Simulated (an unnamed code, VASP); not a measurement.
# BaLiClF2 in two plane-wave programs, part 2 of 2

Aim: how closely do two programs agree when they are given the same cell, functional and k mesh? The cell is invented: As first built, before any earlier steps moved the atoms or strained the cell (in the runner's words): Cl for half of the F in the BaLiF3 structure of space group Pm-3m. It may not be a known or stable phase. The two relaxations start from unlike cells of this crystal (the structure described is the unnamed code's start), so only their ends are compared.

VASP 6.6.1 and the unnamed code.

So far: The structure; VASP: relaxation of cell and atoms, r2SCAN.

### Step 3. The unnamed code: relaxation of cell and atoms, r2SCAN

Level of this step: the unnamed code beside VASP: Kohn-Sham DFT, plane waves, r2SCAN (unnamed code).

The unnamed code runs on its default PAW (the set named soft_2) files.

Its own start cell and the same functional, mesh and smearing now go to the unnamed code, which takes its cutoff from its data sets.

The input, input.yaml:

```yaml
crystal:
  lattice:
    - [4.1462980052, 0.0, 0.0]
    - [0.0, 4.1462980052, 0.0]
    - [0.0, 0.0, 4.1462980052]
  atoms:
    - { symbol: Ba, position: [0.0, 0.0, 0.0] }
    - { symbol: Li, position: [0.5, 0.5, 0.5] }
    - { symbol: F, position: [0.0, 0.5, 0.5] }
    - { symbol: F, position: [0.5, 0.5, 0.0] }
    - { symbol: Cl, position: [0.5, 0.0, 0.5] }
kpoints:
  mp_grid: { grid: [6, 6, 6] }
scf:
  occupations: { method: gaussian, width: 0.03 }
hamiltonian:
  xc: r2scan
output:
  forces: true
  stress: true
relax:
  f_tol: 0.02
  max_steps: 60
  cell: {}
```

Run with:

```console
$ dft run input.yaml --threads 2 --pin off --max-ram 4096MiB --backend cpu --events-out ev --progress --plain --runs-dir out
```

Numbers of over 12 decimals in the logs are rounded to 6 here.

The log of the run:

```text
Engine: dft, x86_64-unknown-linux-gnu
Pseudopotentials: kind: paw
Pseudopotential: Ba, paw, valence charge 10, recommended cutoff 500 eV (meta_gga), Ba.paw
Pseudopotential: Li, paw, valence charge 3, recommended cutoff 500 eV (meta_gga), Li.paw
Pseudopotential: F, paw, valence charge 7, recommended cutoff 500 eV (meta_gga), F.paw
Pseudopotential: Cl, paw, valence charge 7, recommended cutoff 500 eV (meta_gga), Cl.paw
Functional definition: r2SCAN
  parameter k0 = 0.174
  parameter k1 = 0.065
  parameter a1 = 4.9479
  exchange = r2scan_x(k0 = k0, k1 = k1, a1 = a1)
  correlation = r2scan_c
Crystal: 5 atoms, lattice volume = 71.282 Å³
Basis set: ecut = 500 eV, 1839 PW (Γ), exchange–correlation on 128×128×128 points (64 copies of the dense FFT grid, shifted against one another)
Bands: 22, of which v1, the nominal top of the filled ones, is band 17 counted from 1 (16 counted from 0)
Symmetry: 16 space group operations
Space group: P4/mmm (ITA 123), of the structure as read, at distance tolerance 4.1e-5 Å
k-points: 40 of 216
Non-local potential: Ba, projectors of the file, l = 0: 3, l = 1: 2, l = 2: 2, l = 3: 2
Non-local potential: Li, projectors of the file, l = 0: 3, l = 1: 2, l = 2: 1
Non-local potential: F, projectors of the file, l = 0: 2, l = 1: 2, l = 2: 1
Non-local potential: Cl, projectors of the file, l = 0: 2, l = 1: 2, l = 2: 2
PAW form: soft (Blöchl's): semilocal exchange-correlation on the pseudo side does not see the compensation charge
PAW frozen core: Ba, regenerated for the run's functional (the file was generated under x = pbe(κ = 0.804, μ = 0.219515), c = pbe(β = 0.066725))
PAW frozen core: F, regenerated for the run's functional (the file was generated under x = pbe(κ = 0.804, μ = 0.219515), c = pbe(β = 0.066725))
PAW frozen core: Cl, regenerated for the run's functional (the file was generated under x = pbe(κ = 0.804, μ = 0.219515), c = pbe(β = 0.066725))
PAW one-centre angular grid: Ba, 302 points (default); XC on 160 Gauss nodes
PAW one-centre angular grid: Li, 302 points (default); XC on 327 of its mesh's 2665 points in the sphere
PAW one-centre angular grid: F, 302 points (default); XC on 160 Gauss nodes
PAW one-centre angular grid: Cl, 302 points (default); XC on 160 Gauss nodes
Initial density: superposition of atomic densities (neutral atoms: chi_scale 0, normalization atom), corrected by the library's trained network
Initial wavefunctions: pseudopotential atomic-orbital guess
Functional: x = r2scan, c = r2scan; τ floored in thin density (d = 2e-4 eV/Å³)
SCF iter   1: F=—  HF=-8882.317844 eV  |F-HF|=—  |Δ(HF+E_count)|=         —  Δρ=9.17e-3  dr2=6.43e-2  dr2_τ=7.50e-2  ethr=1.77e-3  ⟨swp⟩=9.9  Hψ=5842  notcnv=0
preconditioner: auto → Resta (q_TF=auto, 2.412 Å⁻¹)  ε∞=3.2  [insulator: Δε(μ)=5.331 eV  Ē_g=16.866 eV  σ=0.030 eV  W_gap=1.00  n_scr=18 (ndim 8)  ℏωp=24.9 eV  f_vac=0.000  D(μ)=0.00/eV (n_scr^D=0)  ε∞_Penn≈3.2]
SCF iter   2: F=—  HF=-8882.429385 eV  |F-HF|=—  |Δ(HF+E_count)|=   1.12e-1  Δρ=4.20e-3  dr2=6.76e-3  dr2_τ=1.29e-3  ethr=1.89e-4  ⟨swp⟩=3.0  Hψ=2102  notcnv=0  defer=40
SCF iter   3: F=—  HF=-8882.427569 eV  |F-HF|=—  |Δ(HF+E_count)|=   1.82e-3  Δρ=1.63e-3  dr2=1.63e-3  dr2_τ=1.51e-4  ethr=1.99e-5  ⟨swp⟩=2.7  Hψ=1521  notcnv=0
automatic band count: iteration 3 solves 21 bands in place of 22: the levels show a gap, and the empty bands left out lie too high to hold charge; the band table lists the bands solved (type scf.n_extra_bands for more)
SCF iter   4: F=—  HF=-8882.427105 eV  |F-HF|=—  |Δ(HF+E_count)|=   4.63e-4  Δρ=3.22e-4  dr2=4.37e-5  dr2_τ=6.02e-6  ethr=4.80e-6  ⟨swp⟩=2.1  Hψ=1619  notcnv=0
SCF iter   5: F=—  HF=-8882.427123 eV  |F-HF|=—  |Δ(HF+E_count)|=   1.77e-5  Δρ=4.37e-5  dr2=1.13e-6  dr2_τ=1.61e-7  ethr=1.28e-7  ⟨swp⟩=2.1  Hψ=1415  notcnv=0
SCF iter   6: F=-8882.427124 eV  HF=-8882.427124 eV  |F-HF|=6.32e-9  |Δ(HF+E_count)|=   7.38e-7  Δρ=6.30e-6  dr2=2.82e-8  dr2_τ=5.71e-9  ethr=2.94e-10  ⟨swp⟩=5.0  Hψ=3365  notcnv=0
SCF 1 converged in 6 iterations: F = -8882.427124 eV  dr2 = 2.82e-8
  greatest PAW one-centre occupation: 0.999 electrons in one spin orbital (limit 2), on the Li atom at site 1 (counted from 0), in its partial waves of l = 0
relax step   1: F+E_penalty+E_count = -8882.42712373 eV  Δ(F+E_penalty+E_count) = +0.000e0 eV  max|allowed force component| = 1.933e-29 eV/Å  Δτ_max = 0.0000 Å  P = +11.505 GPa  Ω = 71.282 Å³  (6 SCF iters, dr2 threshold 1.00e-7 eV, accepted)
[...]
relax step   2: F+E_penalty+E_count = -8882.76077121 eV  Δ(F+E_penalty+E_count) = -3.336e-1 eV  max|allowed force component| = 3.550e-29 eV/Å  Δτ_max = 0.0000 Å  P = +1.127 GPa  Ω = 81.096 Å³  energy of the carried Pulay correction = -2.972e-3 eV  (7 SCF iters, dr2 threshold 5.00e-7 eV, accepted)
[...]
relax step   3: F+E_penalty+E_count = -8882.78954349 eV  Δ(F+E_penalty+E_count) = -2.877e-2 eV  max|allowed force component| = 1.294e-29 eV/Å  Δτ_max = 0.0000 Å  P = +0.327 GPa  Ω = 82.185 Å³  energy of the carried Pulay correction = -3.239e-3 eV  (5 SCF iters, dr2 threshold 5.00e-7 eV, accepted)
[...]
relax step   4: F+E_penalty+E_count = -8882.79716665 eV  Δ(F+E_penalty+E_count) = -7.623e-3 eV  max|allowed force component| = 1.175e-29 eV/Å  Δτ_max = 0.0000 Å  P = +0.014 GPa  Ω = 82.708 Å³  energy of the carried Pulay correction = -3.353e-3 eV  (5 SCF iters, dr2 threshold 5.00e-7 eV, accepted)
[...]
relax step   5: F+E_penalty+E_count = -8882.79911795 eV  Δ(F+E_penalty+E_count) = -1.951e-3 eV  max|allowed force component| = 1.002e-29 eV/Å  Δτ_max = 0.0000 Å  P = -0.005 GPa  Ω = 82.708 Å³  stress off target by 1.93e-2 GPa  SCF on the basis re-selected at this cell (its energy is not comparable with the rows above)  (6 SCF iters)
basis re-selected at this cell: Δ(F+E_penalty+E_count) = -1.951e-3 eV, ΔP = -0.019 GPa vs the last step (what re-selecting the basis moved, of the pressure what is left beyond the Pulay correction that the steps carried, after the strain that the cell walked since its last selection, with what the two solves' SCF thresholds leave and, on support functions, any second-order correction that the steps lacked; it is no measure of the basis error at this ecutwfc). The dense FFT grid was sized anew with the basis: this SCF ran on 32×36×32 points, the steps before it on 32×32×32, so part of this shift can come from that change (see relax.cell in the input reference). [rest of the remark cut]
SCF converged after 6 iterations
Free energy (F): -8882.799118 eV
Harris-Foulkes:  -8882.799118 eV  (|F-HF|=3.64e-11)
Internal energy: -8882.799118 eV  (E = F + TS)
E sigma→0 (E₀):  -8882.799118 eV
Fermi energy:    6.587533 eV
--- Per-component energies (eV) ---
  E_band       = -192.317052
  E_kinetic    = 770.729751
  E_local      = -1694.058157  (includes V_loc(G=0)·N_el)
  E_nonlocal   = 195.964233
  E_hartree    = 610.909354
  E_xc         = -434.006255
  E_vxc        = -535.114007  (∫ρ·V_xc dr)
  E_paw        = -6345.277867  (= ΣΔE_a)
  E_vpaw       = -184.365071  (= ΣTr[D̂ρ^β])
  E_aug_tail   = 0.001999  (compensation charges beyond the density's cutoff)
  E_vtau       = 32.705494  (kinetic-family band-sum trace: ∫τ·v_τ [+ j·A + Jᵃ·Aᵃ] dr)
  E_ewald      = -1986.933401
  E_core_change = -0.128774  (= ΣΔE_core)
  E_smearing   = -0.000000  (= −TS)
  E_closure    = 0.000000  (closes the sum)
  Σ components = -8882.799118   (vs F -8882.799118, Δ=0.00e0)
--- Forces (eV/Å), atoms counted from 1 ---
  atom   1  Ba    -0.00000000     0.00000000    -0.00000000
  atom   2  Li     0.00000000    -0.00000000     0.00000000
  atom   3  F      0.00000000     0.00000000     0.00000000
  atom   4  F      0.00000000    -0.00000000     0.00000000
  atom   5  Cl     0.00000000    -0.00000000     0.00000000
  max |Σ_I F_I| component: 2.23e-29 eV/Å
--- Stress (GPa, compression-positive) ---
        0.002017       0.000000       0.000000
        0.000000      -0.019264       0.000000
        0.000000       0.000000       0.002017
  P = ⅓ Tr σ = -0.0051 GPa (-0.051 kbar)
--- Relaxed structure (4 steps of the walk, 4 accepted, 1 SCFs on fresh bases) ---
  F+E_penalty+E_count = -8882.79911795 eV   max|allowed force component| = 1.002e-29 eV/Å   (the final SCF, on the basis selected at the relaxed cell)
  cell:  # Å, volume = 82.7079 Å³
    - [4.314078266347, 0.0, 0]
    - [0.0, 4.443967, 0.0]
    - [0, 0.0, 4.314078266347]
  atoms:
    - { symbol: Ba, position: [0, 0.0, 0] }
    - { symbol: Li, position: [0.5, 0.5, 0.5] }
    - { symbol: F, position: [0, 0.5, 0.5] }
    - { symbol: F, position: [0.5, 0.5, 0.0] }
    - { symbol: Cl, position: [0.5, 0.0, 0.5] }
```

Wall time 6.8 s (2 threads of AMD EPYC 9R45 (Zen 5), shared host); peak memory 0.65 GiB.

### Step 4. Comparison

Known differences besides the potentials themselves: VASP keeps PBE cores, the unnamed code makes them for the functional; the cutoff is 500 eV in the unnamed code and 830 eV in VASP; the unnamed code adds a Pulay correction to the stress that steers its cell, VASP none. Total energies have different zeros and are not compared.

The two programs side by side:

| quantity | unnamed code | VASP | difference |
| --- | --- | --- | --- |
| volume (Å³) | 82.71 | 83.28 | -0.68 % |
| edge a after relaxation, in the typed setting (Å) | 4.314 | 4.327 | -0.30 % |
| edge b after relaxation, in the typed setting (Å) | 4.444 | 4.448 | -0.09 % |

### Step 5. Summary of results

| Quantity | Value |
| --- | --- |
| difference in volume (relaxation of cell and atoms, r2SCAN) | -0.68 % |

What this shows: The difference in volume is -0.68 % (relaxation of cell and atoms, r2SCAN), within the 1.2 % picked in this series as the mark of a large difference, as far as the stopping tolerances let one tell. Such differences can come from data sets, numerical settings and the points named under the comparisons, not from the functional's error against experiment.

[Lines on the potential files, build, host, timing and source positions are cut from VASP's logs without a mark.]

[Logs are printed without paths, hosts, clocks, repeated set-up lines and the standing remarks that a program may print on its own settings, such as how far it seeks lower states.]

[Hosts, paths, dates, database ids (printed as entryN), source tags and the programs' standing remarks are cut or masked in the printed files.]

[VASP runs that did not converge can be left out without a line of their own.]
